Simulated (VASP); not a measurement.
Level of theory: PBEsol GGA, VASP's PBE PAW potentials (set 64) (plane waves; VASP).

VASP input:

### POSCAR
```
TbN
1.0
  0.0000000000   2.4441081253   2.4441081253
  2.4441081253   0.0000000000   2.4441081253
  2.4441081253   2.4441081253   0.0000000000
Tb N
1 1
Cart
  2.4441081253   2.4441081253   2.4441081253
  0.0000000000   0.0000000000   0.0000000000
```

**KPOINTS**
```
kpoints
0
Gamma
  12 12 12
```

**INCAR**
```
ENCUT  =  520   ! plane-wave cut-off (eV)
NSW  =  60   ! most ionic steps
LMAXMIX  =  6
ISMEAR  =  1   ! Methfessel-Paxton
SYSTEM  =  TbN
GGA  =  PS
NELM  =  100   ! most electronic steps
PREC  =  Accurate
LREAL  =  F
SIGMA  =  0.1   ! width (eV)
LCHARG  =  F
EDIFF  =  1E-6
LASPH  =  T   ! aspherical one-centre terms
IBRION  =  2   ! conjugate gradients
EDIFFG  =  -0.01
ALGO  =  Normal
ISIF  =  3   ! ions, shape and volume
LWAVE  =  F
```

POTCAR, in this order: Tb_3 N (PBE.64 set). Program: vasp_std.

What VASP printed:

File OSZICAR:
```
       N       E                     dE             d eps       ncg     rms          rms(c)
DAV:   1     0.377310626563E+02    0.37731E+02   -0.69361E+03  1584   0.121E+03
DAV:   2    -0.153095498335E+02   -0.53041E+02   -0.49732E+02  1819   0.244E+02
DAV:   3    -0.191560105814E+02   -0.38465E+01   -0.37055E+01  2130   0.447E+01
DAV:   4    -0.192315835422E+02   -0.75573E-01   -0.75499E-01  2012   0.622E+00
DAV:   5    -0.192327771449E+02   -0.11936E-02   -0.11931E-02  1979   0.680E-01    0.297E+01
DAV:   6    -0.173591166852E+02    0.18737E+01   -0.15840E+01  1863   0.246E+01    0.260E+01
DAV:   7    -0.172066101659E+02    0.15251E+00   -0.12016E+00  1763   0.798E+00    0.174E+01
DAV:   8    -0.172017772136E+02    0.48330E-02   -0.12152E-01  1739   0.356E+00    0.485E+00
DAV:   9    -0.171968994821E+02    0.48777E-02   -0.18832E-02  1845   0.104E+00    0.552E-01
DAV:  10    -0.171970167581E+02   -0.11728E-03   -0.49168E-04  1836   0.256E-01    0.434E-01
DAV:  11    -0.171969753391E+02    0.41419E-04   -0.12177E-04  1826   0.903E-02    0.243E-02
DAV:  12    -0.171969750562E+02    0.28284E-06   -0.25184E-06  1774   0.190E-02
   1 F= -.17196975E+02 E0= -.17197004E+02  d E =-.171970E+02
```

OUTCAR:
```
------------------------ aborting loop because EDIFF is reached ----------------------------------------
  FORCE on cell =-STRESS in cart. coord.  units (eV):
  Direction    XX          YY          ZZ          XY          YZ          ZX
  --------------------------------------------------------------------------------------
  Total       -0.0082014     -0.0082014     -0.0082014      0.0000000      0.0000000      0.0000000
  in kB       -0.4499920     -0.4499920     -0.4499920      0.0000000      0.0000000      0.0000000
  external PRESSURE =      -0.4499920 kB  Pullay stress =       0.0000000 kB
  volume of cell :       29.20
      direct lattice vectors                 reciprocal lattice vectors
     0.000000000  2.444108125  2.444108125    -0.204573601  0.204573601  0.204573601
     2.444108125  0.000000000  2.444108125     0.204573601 -0.204573601  0.204573601
     2.444108125  2.444108125  0.000000000     0.204573601  0.204573601 -0.204573601
  FREE ENERGIE OF THE ION-ELECTRON SYSTEM (eV)
  ---------------------------------------------------
  free  energy   TOTEN  =       -17.1969750562 eV

  energy  without entropy=      -17.1970628555  energy(sigma->0) =      -17.19700432

 reached required accuracy - stopping structural energy minimisation
```
(Selected blocks of OUTCAR.)

The 4f electrons are frozen in the core of the lanthanide potential, so 4f levels, which can set the real gap, and their magnetism are missing.

The structure comes from a computed database's TbN entry (Fm-3m); how it stands against other phases isn't given here. It was relaxed first. The start is the result of an earlier pass.
